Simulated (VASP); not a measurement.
A convergence study with VASP on AlB₂ (AlB2 type): one setting is varied, all else stays as given below, so the limit is that of these other settings.

```
CELL_PARAMETERS angstrom
      1.50500    -2.60674     0.00000
      1.50500     2.60674     0.00000
      0.00000     0.00000     3.26000
ATOMIC_POSITIONS crystal
  Al 0.00000 0.00000 0.00000
  B  0.33333 0.66667 0.50000
  B  0.66667 0.33333 0.50000
```

The numbers are results of PBE GGA, VASP's PBE PAW potentials (set 64) (plane waves; VASP), not measurements. The tightest run used: 700 eV cut-off, 21×21×18 Γ-centred mesh, tetrahedra with Blöchl corrections, potentials Al B.

Question: The settings run are 3×3×3 mesh; 4×4×3 mesh; 5×5×4 mesh; 6×6×5 mesh; 7×7×6 mesh; 8×8×7 mesh; 9×9×8 mesh; 10×10×8 mesh; 11×11×9 mesh; 12×12×10 mesh; 13×13×11 mesh; 14×14×12 mesh; 15×15×13 mesh; 16×16×14 mesh; 17×17×14 mesh; 18×18×15 mesh; 19×19×16 mesh; 20×20×17 mesh; 21×21×18 mesh. From which on does the energy per atom stay within 0.001 eV/atom of the tightest run?

Answer: From 8×8×7 mesh on: it is off by 0.0005 there and by no more than 0.001 in any finer run, while 7×7×6 mesh is off by 0.0017.
| setting | E (eV/atom) | pressure (GPa) | irreducible k-points | difference judged (eV/atom) |
|---|---|---|---|---|
| 3×3×3 mesh | -5.5664 | -1.69 | 6 | 0.1955 |
| 4×4×3 mesh | -5.6725 | -1.84 | 8 | 0.0894 |
| 5×5×4 mesh | -5.7450 | -1.19 | 15 | 0.0169 |
| 6×6×5 mesh | -5.7579 | -0.35 | 21 | 0.0040 |
| 7×7×6 mesh | -5.7603 | 0.03 | 32 | 0.0017 |
| 8×8×7 mesh | -5.7624 | 0.24 | 40 | 0.0005 |
| 9×9×8 mesh | -5.7615 | 0.35 | 60 | 0.0004 |
| 10×10×8 mesh | -5.7612 | 0.44 | 70 | 0.0008 |
| 11×11×9 mesh | -5.7619 | 0.54 | 80 | 0.0000 |
| 12×12×10 mesh | -5.7622 | 0.58 | 114 | 0.0003 |
| 13×13×11 mesh | -5.7623 | 0.64 | 126 | 0.0004 |
| 14×14×12 mesh | -5.7622 | 0.67 | 168 | 0.0003 |
| 15×15×13 mesh | -5.7620 | 0.69 | 189 | 0.0000 |
| 16×16×14 mesh | -5.7620 | 0.71 | 240 | 0.0000 |
| 17×17×14 mesh | -5.7620 | 0.72 | 264 | 0.0001 |
| 18×18×15 mesh | -5.7620 | 0.73 | 296 | 0.0001 |
| 19×19×16 mesh | -5.7620 | 0.75 | 360 | 0.0001 |
| 20×20×17 mesh | -5.7620 | 0.76 | 396 | 0.0001 |
| 21×21×18 mesh | -5.7619 | 0.77 | 480 | 0.0000 |

Left out are rungs that failed or repeat a setting and relaxations that didn't move; long series are thinned to 24 rows.

The compound is AlB2 in the AlB2 type structure. The cell was not relaxed at this level. The electron count is odd and the run is not spin-polarised, which forces a metal.
